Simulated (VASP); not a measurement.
VASP runs on Pd (fcc) share one base input (PBE GGA, plane waves, VASP's PBE PAW potentials (set 64)) and change the settings named in each case.

**POSCAR**
```
Pd
3.890
  0.0000000000   0.5000000000   0.5000000000
  0.5000000000   0.0000000000   0.5000000000
  0.5000000000   0.5000000000   0.0000000000
Pd
1
Cartesian
  0.0000000000   0.0000000000   0.0000000000
```

### INCAR
```
! general
SYSTEM  = Pd
PREC    = Accurate
ENCUT   = 550
LREAL   = .FALSE.
LASPH   = .TRUE.

! electronic loop
EDIFF   = 1E-7
NELM    = 100
ALGO    = Normal
LMAXMIX = 4

! smearing
ISMEAR  = 1
SIGMA   = 0.1

! functional
GGA     = PE

! ions
ISIF    = 2

! output
LWAVE   = .FALSE.
LCHARG  = .FALSE.
```

File KPOINTS:
```
Automatic
0
G
  14 14 14
```

POTCAR, in this order: Pd (PBE.64 set). Program: vasp_std.

| change | electronic steps |
|---|---|
| base run | 12 |
| NBANDS = 6, NEDOS = 601 | 12 |
| NBANDS = 7, NEDOS = 601 | 12 |
| NBANDS = 9, NEDOS = 601 | 12 |
| NBANDS = 13, NEDOS = 601 | 13 |
| NBANDS = 21, NEDOS = 601 | 13 |
| NBANDS = 37, NEDOS = 601 | 12 |
| NBANDS = 69, NEDOS = 601 | 12 |
| NBANDS = 133, NEDOS = 601 | 12 |

The compound is Pd in the fcc structure. The cell was not relaxed at this level.
